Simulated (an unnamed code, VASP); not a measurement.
# Two plane-wave programs on Ti2NbB3

```
Ti Nb B
1.0
     3.37813    0.00000    0.00000
    -1.68907    2.92555    0.00000
     0.00000    0.00000    5.88883
Ti Nb B
2 1 3
Direct
  0.66667 0.33333 0.69023
  0.33333 0.66667 0.30977
  0.00000 0.00000 0.00000
  0.66667 0.33333 0.35293
  0.33333 0.66667 0.64707
  0.00000 0.00000 0.50000
```

Change from the starting cell: species swapped into the Eu2H3Br type (P-3m1, No. 164).

Alike in both runs: task relaxation of cell and atoms; functional PBE; k mesh 6 × 6 × 4; occupations gaussian, width 0.1 eV; no spin polarisation.

|  | VASP | unnamed code |
| --- | --- | --- |
| version | VASP 6.6.1 | unnamed code |
| potentials or method | VASP PAW PBE potentials, release 64 (Ti_sv, Nb_sv, B) | scalar-relativistic, plane waves, PAW |
| plane-wave cutoff (eV) | 600 | 420 |
| valence electrons in the cell | 46 | 46 |

|  | VASP | unnamed code | unnamed code less VASP |
| --- | --- | --- | --- |
| gap on the k mesh at the Fermi level, each at its own relaxed structure (eV) | none | none | - |
| relaxed volume (Å³/atom) | 11.83 | 11.85 | +0.016 |
| relaxed cell length with the largest relative difference (Å) | 7.882 | 7.890 | +0.0073 |
| energy change over the relaxation (meV/atom) | -1298 | -1304 | -5.4 |

A gap of «none» marks a metal or a gap that the smearing closes.

Caveats: the volume moved by over 15 % (VASP).

Cost of the runs:

|  | VASP | unnamed code |
| --- | --- | --- |
| wall time | not given | 64 s |
| run on | 1 core | 1 thread |
| processor | Intel Xeon 6975P-C (Granite Rapids) | AMD EPYC 7R43 (Zen 3) |
| launch command | `mpirun -np 1 vasp_std > vasp.out` | `dft run input.yaml --threads 1 --pin off --max-ram 2560MiB --backend cpu --events-out ev --progress --plain --runs-dir out` |

Each time is that of a single run on a host shared with other jobs, which can slow it. The unnamed code's time covers its whole relaxation, of 18 steps. The unnamed code was a development build. These times show the scale of the cost.
